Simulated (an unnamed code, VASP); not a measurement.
## TeRu, level by level in two programs

```
Ru Te
1.0
     0.00000    3.11393    3.11393
     3.11393    0.00000    3.11393
     3.11393    3.11393    0.00000
Ru Te
1 1
Direct
  0.00000 0.00000 0.00000
  0.25000 0.25000 0.25000
```

The cell comes from a database or a generator and needn't be the stable form of this composition.

Single points on this cell with VASP 6.6.1 and the unnamed code. Each row is one pair of runs. Alike in all rows: k mesh: 5 × 5 × 5; smearing: gaussian, width 0.05 eV; VASP's potentials, cutoff: VASP PAW PBE potentials, release 64 (Ru_pv, Te), 520 eV.

```csv
level,spin,"unnamed code's potentials, cutoff","gap on the k mesh at the Fermi level (eV), VASP","gap on the k mesh at the Fermi level (eV), the unnamed code","pressure (GPa), VASP","pressure (GPa), the unnamed code","net moment per atom (μB), VASP","net moment per atom (μB), the unnamed code"
r2SCAN+U (Ru d U = 6 eV),"collinear, ferromagnetic start","unnamed-code PAW, 500 eV",none,?,2.7,?,1.00,?
r2SCAN+U (Ru d U = 6 eV),"collinear, zero start","unnamed-code PAW, 500 eV",none,none,-9.7,3.7,0.00,1.00
PBEsol+U (Ru d U = 6 eV),"collinear, ferromagnetic start","unnamed-code PAW, 420 eV",none,none,-0.5,0.5,1.00,1.00
PBEsol+U (Ru d U = 6 eV),off,"unnamed-code PAW, 420 eV",none,none,-11.8,-13.6,-,-
```

Problem. Fill in what the unnamed code gave in row 1.

Solution. gap on the k mesh at the Fermi level (eV): none; pressure (GPa): 3.7; net moment per atom (μB): 1.00.

A gap of «none» marks a metal or a gap that the smearing closes.

In some rows the two programs ended in different magnetic states.

Caveats: the U is typed as a test and isn't derived for this compound (some rows); U without spin polarisation on a metal has little footing (some rows); the PAW data sets were made with another functional, which shifts forces and pressure a little (VASP); the magnetic or orbital state may not be the lowest (unnamed code); the PAW data sets come from PBE, with cores solved anew for the run's functional, which leaves a small shift of forces and pressure (unnamed code).

Wall times: PBEsol+U single point in the unnamed code (2 runs), 1.9 to 10 s each on 2 threads; r2SCAN+U single point in the unnamed code (2 runs), 29 to 34 s each on 2 threads. They ran on various AMD EPYC, Arm Neoverse and Intel Xeon processors. The hosts were shared with other jobs. The unnamed code was a development build.
